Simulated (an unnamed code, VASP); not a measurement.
**WSeS: VASP beside the unnamed code**

File INCAR:

```
SYSTEM = WSeS
PREC     = Accurate       ! precision mode
ENCUT    = 520            ! plane-wave cutoff, eV
EDIFF    = 1E-6           ! SCF threshold, eV
ISMEAR   = 0              ! smearing method
SIGMA    = 0.05           ! smearing width, eV
LREAL    = .False.        ! projectors in reciprocal space
LASPH    = .True.         ! aspherical terms in the spheres
NELM     = 100            ! most SCF steps
ALGO     = Normal         ! electronic algorithm
ISIF     = 2              ! what is computed and relaxed
LWAVE    = .False.        ! write WAVECAR
LCHARG   = .True.         ! write CHGCAR
LDIPOL   = .True.       
IDIPOL   = 3            
DIPOL    = 0.5 0.5 0.397
GGA      = PE             ! functional
IVDW     = 12             ! dispersion correction
LELF     = .True.         ! ELF
LVHAR    = .True.       
LVACPOTAV= .True.       
NBANDS   = 35             ! bands
```

KPOINTS

```
regular mesh
0
Gamma
  9 9 1
  0 0 0
```

The input POSCAR:

```
WSeS
1.0
    3.2215140544      0.0000000000      0.0000000000
   -1.6107570272      2.7899130098      0.0000000000
    0.0000000000      0.0000000000     24.0220193920
W S Se
2 2 2
Direct
    0.0000000000      0.0000000000      0.2588655007
    0.0000000000      0.0000000000      0.5346572703
    0.3333333333      0.6666666667      0.3230789872
    0.3333333333      0.6666666667      0.4704437837
    0.3333333333      0.6666666667      0.1873281312
    0.3333333333      0.6666666667      0.6061946398
```

Input for the unnamed code:

```yaml
crystal:
  lattice:
    - [3.2215140544, 0.0, 0.0]
    - [-1.6107570272, 2.7899130098, 0.0]
    - [0.0, 0.0, 24.022019392]
  atoms:
    - { symbol: W, position: [0.0, 0.0, 0.2588655007] }
    - { symbol: S, position: [0.3333333333, 0.6666666667, 0.3230789872] }
    - { symbol: Se, position: [0.3333333333, 0.6666666667, 0.1873281312] }
    - { symbol: W, position: [0.0, 0.0, 0.5346572703] }
    - { symbol: S, position: [0.3333333333, 0.6666666667, 0.4704437837] }
    - { symbol: Se, position: [0.3333333333, 0.6666666667, 0.6061946398] }
basis:
  ecutwfc: 420
kpoints:
  mp_grid: { grid: [9, 9, 1] }
hamiltonian:
  xc: pbe
  dispersion: d3bj
scf:
  occupations: { method: gaussian, width: 0.05 }
output:
  forces: true
  eigenvalues: true
  write_density: true
  write_potential: true
  elf: true
  volumetric_format: npy
efield:
  axis: 3
  dipole_correction: true
  ramp_width: 0.04
```

Alike in both runs: task single point; functional PBE; dispersion D3(BJ); k mesh 9 × 9 × 1; occupations gaussian, width 0.05 eV; no spin polarisation.

|  | VASP | unnamed code |
| --- | --- | --- |
| version | VASP 6.6.1 | unnamed code |
| potentials or method | VASP PAW PBE potentials, release 64 (W_sv, S, Se) | scalar-relativistic, plane waves, PAW |
| plane-wave cutoff (eV) | 520 | 420 |
| valence electrons in the cell | 52 | 72 |

VASP gave:

```
gap on the k mesh at the Fermi level (eV) : 1.49
least direct gap on the mesh (eV)         : 1.80
rms of the force components (eV/Å)        : 0.029
```

What did the unnamed code give for the same quantities?

gap on the k mesh at the Fermi level (eV): 1.48; least direct gap on the mesh (eV): 1.80; rms of the force components (eV/Å): 0.015.

The two sets of potentials don't hold the same shells in valence. The unnamed code warned: «xc_potential_rough_in_thin_density».

Caveats: spin-orbit coupling is left out, which moves the levels of the heavy elements.

Time and hardware:

|  | VASP | unnamed code |
| --- | --- | --- |
| wall time | not given | 9.6 s |
| run on | 1 core | 1 thread |
| processor | Intel Xeon Platinum 8175M (Skylake/Cascade Lake) | Intel Xeon Platinum 8488C (Sapphire Rapids) |
| launch command | `mpirun -np 1 vasp_std > vasp.out` | `dft run input.yaml --threads 1 --pin off --max-ram 3072MiB --backend cpu --events-out ev --progress --plain --runs-dir out` |

Each run was timed once on a shared host, so it is rough. A run may also have computed things that aren't shown. The unnamed code was a development build. These times show the scale of the cost.
